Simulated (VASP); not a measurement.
A convergence study with VASP on MnSb (NiAs type): one setting is varied, all else stays as given below, so the limit is that of these other settings.

```
MnSb
1.0
    2.06500    -3.57668     0.00000
    2.06500     3.57668     0.00000
    0.00000     0.00000     5.79000
Mn Sb
2 2
Cartesian
  0.00000   0.00000   2.89500
  0.00000   0.00000   0.00000
  2.06500   1.19223   1.44750
  2.06500  -1.19223   4.34250
```
Starting moments (μB, in the order of the record's atoms Mn Mn Sb Sb): 3.6 3.6 0.0 0.0.

All values below come from PBE GGA, VASP's PBE PAW potentials (set 64) (plane waves; VASP). The tightest run used: 550 eV cut-off, 18×18×11 Γ-centred mesh, first-order Methfessel-Paxton smearing of 0.10 eV, potentials Mn_pv Sb.

The moments were started parallel, and other spin orders were not tried in this run.

The reference is 18×18×11 mesh, which took about 8 core-minutes. Costs are core time on shared hosts, one run each; read them as rough ratios.

Q: Of the settings 1×1×1 mesh; 2×2×1 mesh; 3×3×2 mesh; 4×4×2 mesh; 5×5×3 mesh; 6×6×4 mesh; 7×7×4 mesh; 8×8×5 mesh; 9×9×5 mesh; 10×10×6 mesh; 11×11×7 mesh; 12×12×7 mesh; 13×13×8 mesh; 14×14×8 mesh; 15×15×9 mesh; 16×16×10 mesh; 17×17×10 mesh; 18×18×11 mesh, which is the lowest that keeps the difference from the reference in the stress, largest component (GPa) within 0.5 from there on, and what does it cost?

A: 8×8×5 mesh; its cost over the reference is about 1/7.
| setting | difference in the stress, largest component (GPa) | cost over the reference |
|---|---|---|
| 1×1×1 mesh | 28.61 | about 1/20 |
| 2×2×1 mesh | 3.32 | about 1/20 |
| 3×3×2 mesh | 2.10 | about 1/10 |
| 4×4×2 mesh | 2.32 | about 1/20 |
| 5×5×3 mesh | 0.28 | about 1/10 |
| 6×6×4 mesh | 0.34 | about 1/8 |
| 7×7×4 mesh | 0.52 | about 1/7 |
| 8×8×5 mesh | 0.10 | about 1/7 |
| 9×9×5 mesh | 0.28 | about 1/5 |
| 10×10×6 mesh | 0.04 | about 1/4 |
| 11×11×7 mesh | 0.13 | about 1/3 |
| 12×12×7 mesh | 0.04 | about 1/3 |
| 13×13×8 mesh | 0.02 | about 1/2 |
| 14×14×8 mesh | 0.06 | within a factor of 2 |
| 15×15×9 mesh | 0.06 | within a factor of 2 |
| 16×16×10 mesh | 0.04 | within a factor of 2 |
| 17×17×10 mesh | 0.07 | within a factor of 2 |
| 18×18×11 mesh | 0.00 | reference |

Left out are rungs that failed or repeat a setting and relaxations that didn't move; long series are thinned to 24 rows.

The compound is MnSb in the NiAs type structure. The cell was not relaxed at this level.
